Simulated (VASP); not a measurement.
# Si64Au (a cell with a defect) in VASP: settings compared, part 2 of 2

VASP 6.6.1. The steps go on from the part before.

## Step 3: Single point, PBE

File INCAR:

```
SYSTEM = Si64Au
PREC = Accurate ; ENCUT = 400
EDIFF = 1E-6 ; ISMEAR = -1
SIGMA = 0.05 ; LREAL = Auto
LASPH = .True. ; NELM = 120
ALGO = Normal ; ISIF = 2
LWAVE = .False. ; LCHARG = .False.
GGA = PE ; NELECT = 266.0
ISYM = 0 ; NBANDS = 172
GGA_COMPAT = .False.
```

File KPOINTS:

```
Automatic mesh
0
Gamma
  1 1 1
  0.25 0.25 0.25
```

File POSCAR:

```
Si64Au
1.0
   10.8655790000      0.0000000000      0.0000000000
    0.0000000000     10.8655790000      0.0000000000
    0.0000000000      0.0000000000     10.8655790000
Si Au
64 1
Direct
    0.0000900000      0.9993900000      0.9980300000
    0.0005600000      0.9995900000      0.4974800000
    0.9994700000      0.4989300000      0.9974100000
    0.0009500000      0.5002300000      0.4991100000
    0.4995400000      0.9995800000      0.9985000000
    0.5017100000      0.9984000000      0.4996500000
    0.5011600000      0.5002200000      0.9989000000
    0.5133300000      0.5103600000      0.5112800000
    0.1250900000      0.1239100000      0.1230300000
    0.1211800000      0.1228700000      0.6270000000
    0.1184600000      0.6332700000      0.1163800000
    0.1257500000      0.6248800000      0.6240300000
    0.6290900000      0.1228600000      0.1190900000
    0.6261600000      0.1242200000      0.6241000000
    0.6261000000      0.6248800000      0.1236900000
    0.6350700000      0.6367300000      0.6329900000
    0.2487300000      0.2479400000      0.9971900000
    0.2462100000      0.2437500000      0.5016100000
    0.2514500000      0.7522200000      0.9959800000
    0.2495900000      0.7505400000      0.5001900000
    0.7517000000      0.2512700000      0.9970500000
    0.7518600000      0.2484200000      0.5003400000
    0.7507200000      0.7500000000      0.9992000000
    0.7541300000      0.7531000000      0.4971400000
    0.3729600000      0.3752600000      0.1194000000
    0.3785900000      0.3761300000      0.6284400000
    0.3758400000      0.8745700000      0.1238000000
    0.3754100000      0.8754300000      0.6241400000
    0.8754500000      0.3752400000      0.1239200000
    0.8757500000      0.3758300000      0.6237200000
    0.8745400000      0.8763600000      0.1239200000
    0.8773900000      0.8763000000      0.6246900000
    0.2491400000      0.9981400000      0.2470700000
    0.2508400000      0.0006300000      0.7482900000
    0.2403000000      0.5081800000      0.2382500000
    0.2502400000      0.5007000000      0.7489800000
    0.7503600000      0.0006300000      0.2487800000
    0.7510000000      0.9999300000      0.7489500000
    0.7510400000      0.5007000000      0.2481900000
    0.7525700000      0.5002900000      0.7505100000
    0.3755000000      0.1194000000      0.3734200000
    0.3758000000      0.1249200000      0.8736100000
    0.3770200000      0.6306300000      0.3749600000
    0.3759000000      0.6244900000      0.8742400000
    0.8756700000      0.1249200000      0.3737400000
    0.8758900000      0.1251400000      0.8738100000
    0.8763100000      0.6244900000      0.3738300000
    0.8765500000      0.6262400000      0.8744900000
    0.9992500000      0.2479400000      0.2466700000
    0.9991300000      0.2512700000      0.7496300000
    0.9980600000      0.7522100000      0.2493800000
    0.0012600000      0.7500000000      0.7486700000
    0.5037000000      0.2437200000      0.2441300000
    0.5023900000      0.2484200000      0.7498000000
    0.5022500000      0.7505400000      0.2475300000
    0.4992100000      0.7530900000      0.7520600000
    0.1214600000      0.3752700000      0.3709000000
    0.1259800000      0.3752400000      0.8733900000
    0.1258600000      0.8745700000      0.3737900000
    0.1259900000      0.8763700000      0.8724700000
    0.6305000000      0.3761200000      0.3765300000
    0.6257800000      0.3758300000      0.8736900000
    0.6261900000      0.8754300000      0.3733400000
    0.6267400000      0.8763000000      0.8753300000
    0.3782400000      0.3903700000      0.3761200000
```

Potentials or basis: VASP PAW PBE potentials, release 64 (Si, Au).

Started as:

```console
> cat potpaw_PBE.64/Si/POTCAR potpaw_PBE.64/Au/POTCAR > POTCAR
> mpirun -np 1 vasp_std > vasp.out
```

OUTCAR:

```text
SYSTEM = Si64Au
   PREC = Accurate
   ENCUT = 400
   EDIFF = 1E-6
   ISMEAR = -1
   LREAL = Auto
   LASPH = .True.
   NELM = 120
   ISIF = 2
   GGA = PE
   NELECT = 266.0
   ISYM = 0

 ion  position               nearest neighbor table
   1  0.000  0.999  0.998-  46 2.35  31 2.35  60 2.35   9 2.35
   2  0.001  1.000  0.497-  10 2.34  32 2.34  45 2.35  59 2.35
   3  0.999  0.499  0.997-  11 2.34  48 2.34  58 2.35  29 2.35
   4  0.001  0.500  0.499-  57 2.34  47 2.35  30 2.35  12 2.35
   5  0.500  1.000  0.998-  13 2.34  64 2.34  42 2.35  27 2.35
   6  0.502  0.998  0.500-  41 2.34  28 2.34  63 2.34  14 2.35
   7  0.501  0.500  0.999-  25 2.34  44 2.35  62 2.35  15 2.35
   8  0.513  0.510  0.511-  16 2.32  26 2.43  61 2.43  65 2.45  43 2.47
   9  0.125  0.124  0.123-  17 2.34  49 2.34  33 2.35   1 2.35
  10  0.121  0.123  0.627-  18 2.33  50 2.34  34 2.34   2 2.34
  11  0.118  0.633  0.116-  35 2.31  19 2.34  51 2.34   3 2.34
  12  0.126  0.625  0.624-  20 2.34  36 2.34  52 2.35   4 2.35
  13  0.629  0.123  0.119-  53 2.33  21 2.34  37 2.34   5 2.34
[... 309 lines left out ...]
 Fermi energy:         6.1365208929

 k-point     1 :       0.2500    0.2500    0.2500
  band No.  band energies     occupation
      1      -5.8985      2.00000
      2      -5.4458      2.00000
      3      -5.2486      2.00000
      4      -5.2425      2.00000
      5      -4.8555      2.00000
      6      -4.7434      2.00000
[... 581 lines left out ...]
    144       7.8489      0.00000
    145       7.9490      0.00000
 [bands above 145 left out]

------------------------ aborting loop because EDIFF is reached ----------------------------------------

  FORCE on cell =-STRESS in cart. coord.  units (eV):
  Direction    XX          YY          ZZ          XY          YZ          ZX
  --------------------------------------------------------------------------------------
  -------------------------------------------------------------------------------------
  Total       13.4330638     13.6970453     13.4397400     -0.4637763     -0.4694119      0.4315941
  in kB       16.7774920     17.1071969     16.7858303     -0.5792426     -0.5862814      0.5390481
  external PRESSURE =      16.8901730 kB  Pullay stress =       0.0000000 kB

 VOLUME and BASIS-vectors are now :
 -----------------------------------------------------------------------------
  energy-cutoff  :      400.00
  volume of cell :     1282.80
      direct lattice vectors                 reciprocal lattice vectors
    10.865579000  0.000000000  0.000000000     0.092033752  0.000000000  0.000000000
     0.000000000 10.865579000  0.000000000     0.000000000  0.092033752  0.000000000
     0.000000000  0.000000000 10.865579000     0.000000000  0.000000000  0.092033752

 POSITION                                       TOTAL-FORCE (eV/Angst)
 -----------------------------------------------------------------------------------
      0.00098     10.85895     10.84417         0.031775      0.027500      0.031439
      0.00608     10.86112      5.40541         0.013174      0.024363      0.040440
     10.85982      5.42116     10.83744         0.011193      0.040804      0.011006
      0.01032      5.43529      5.42312         0.004363      0.027876      0.029070
      5.42779     10.86102     10.84928         0.040405      0.026520      0.013555
      5.45137     10.84819      5.42899         0.031614      0.027709      0.032015
[... 57 lines left out ...]
      6.80989      9.52151      9.51097        -0.067840     -0.017438     -0.016670
      4.10980      4.24160      4.08676        -0.027996     -0.117248     -0.029064
 -----------------------------------------------------------------------------------
    total drift:                               -0.018323     -0.001963      0.010190

  FREE ENERGIE OF THE ION-ELECTRON SYSTEM (eV)
  ---------------------------------------------------
  free  energy   TOTEN  =      -353.8570037979 eV

  energy  without entropy=     -353.8556546980  energy(sigma->0) =     -353.85632925
```

OSZICAR:

```text
N       E                     dE             d eps       ncg     rms          rms(c)
DAV:   1     0.613726823156E+03    0.61373E+03   -0.87960E+04  1376   0.104E+03
DAV:   2    -0.296279783848E+03   -0.91001E+03   -0.86406E+03  1640   0.173E+02
DAV:   3    -0.359581539175E+03   -0.63302E+02   -0.62277E+02  1688   0.408E+01
DAV:   4    -0.361224564427E+03   -0.16430E+01   -0.16306E+01  1672   0.787E+00
DAV:   5    -0.361274197145E+03   -0.49633E-01   -0.49456E-01  1672   0.131E+00    0.305E+01
DAV:   6    -0.355543354963E+03    0.57308E+01   -0.21776E+01  1648   0.168E+01    0.242E+01
DAV:   7    -0.354217846729E+03    0.13255E+01   -0.72116E+00  1536   0.747E+00    0.111E+01
DAV:   8    -0.353945346761E+03    0.27250E+00   -0.25771E+00  1640   0.343E+00    0.433E+00
DAV:   9    -0.353829001001E+03    0.11635E+00   -0.53916E-01  1552   0.338E+00    0.849E-01
DAV:  10    -0.353859269226E+03   -0.30268E-01   -0.28512E-01  1672   0.105E+00    0.692E-01
DAV:  11    -0.353853932238E+03    0.53370E-02   -0.44883E-02  1512   0.921E-01    0.475E-01
DAV:  12    -0.353856750172E+03   -0.28179E-02   -0.11768E-02  1536   0.241E-01    0.107E-01
DAV:  13    -0.353857051601E+03   -0.30143E-03   -0.77967E-04  1712   0.834E-02    0.572E-02
DAV:  14    -0.353856999934E+03    0.51666E-04   -0.16391E-04  1624   0.655E-02    0.273E-02
DAV:  15    -0.353857003497E+03   -0.35623E-05   -0.89334E-05  1576   0.178E-02    0.207E-02
DAV:  16    -0.353857005162E+03   -0.16656E-05   -0.30358E-06  1368   0.498E-03    0.106E-02
DAV:  17    -0.353857003494E+03    0.16680E-05   -0.97898E-06  1528   0.141E-02    0.440E-03
DAV:  18    -0.353857003798E+03   -0.30359E-06   -0.46906E-06  1272   0.370E-03
   1 F= -.35385700E+03 E0= -.35385633E+03  d E =-.134910E-02
```

It took 33 min on 1 thread of Intel Xeon 8259CL, shared host; peak memory 0.94 GiB.

Results:

| Property | Result |
| --- | --- |
| Free energy | -353.8570 eV |
| Largest force | 0.184 eV/Å |

Forces in eV/Å, atoms in the order of the input:
```
Si   0.032  0.028  0.031
Si   0.013  0.024  0.040
Si   0.011  0.041  0.011
Si   0.004  0.028  0.029
Si   0.040  0.027  0.014
Si   0.032  0.028  0.032
Si   0.029  0.030  0.005
Si   0.108  0.106  0.105
Si  -0.030 -0.031 -0.029
Si  -0.017 -0.031  0.027
Si  -0.006  0.027 -0.008
Si  -0.026 -0.022 -0.021
Si   0.026 -0.031 -0.016
Si  -0.023 -0.024 -0.021
Si  -0.025 -0.024 -0.024
Si  -0.086 -0.113 -0.087
Si   0.032  0.038  0.020
Si   0.007  0.044  0.097
Si   0.034  0.014  0.036
Si   0.012  0.014  0.019
Si   0.017  0.040  0.037
Si   0.020  0.018  0.022
Si   0.026  0.032  0.024
Si   0.036  0.043  0.047
Si  -0.008 -0.054 -0.087
Si  -0.047 -0.054  0.011
Si  -0.018 -0.019 -0.031
Si  -0.019 -0.025 -0.027
Si  -0.020 -0.030 -0.032
Si  -0.029 -0.025 -0.023
Si  -0.024 -0.033 -0.062
Si  -0.016 -0.016 -0.068
Si   0.032  0.018  0.033
Si   0.040  0.024  0.023
Si   0.000  0.077 -0.001
Si   0.015  0.013  0.021
Si   0.022  0.023  0.039
Si   0.030  0.030  0.031
Si   0.020  0.013  0.014
Si   0.041  0.039  0.040
Si  -0.033 -0.060 -0.034
Si  -0.027 -0.023 -0.028
Si  -0.041  0.093 -0.041
Si  -0.018 -0.018 -0.031
Si  -0.030 -0.022 -0.025
Si  -0.037 -0.045 -0.035
Si  -0.032 -0.017 -0.016
Si  -0.029 -0.064 -0.028
Si   0.022  0.038  0.032
Si   0.038  0.039  0.016
Si   0.037  0.016  0.035
Si   0.024  0.032  0.025
Si   0.096  0.045  0.005
Si   0.025  0.017  0.019
Si   0.019  0.011  0.010
Si   0.049  0.043  0.034
Si  -0.087 -0.054 -0.009
Si  -0.034 -0.030 -0.019
Si  -0.032 -0.018 -0.019
Si  -0.063 -0.033 -0.025
Si   0.013 -0.052 -0.047
Si  -0.024 -0.025 -0.028
Si  -0.026 -0.024 -0.017
Si  -0.068 -0.017 -0.017
Au  -0.028 -0.117 -0.029
```

Caveat: the cell carries a net charge on a neutralising background, which shifts energy and pressure; the cell is charged against a uniform background, so pressure and absolute levels hang on convention.
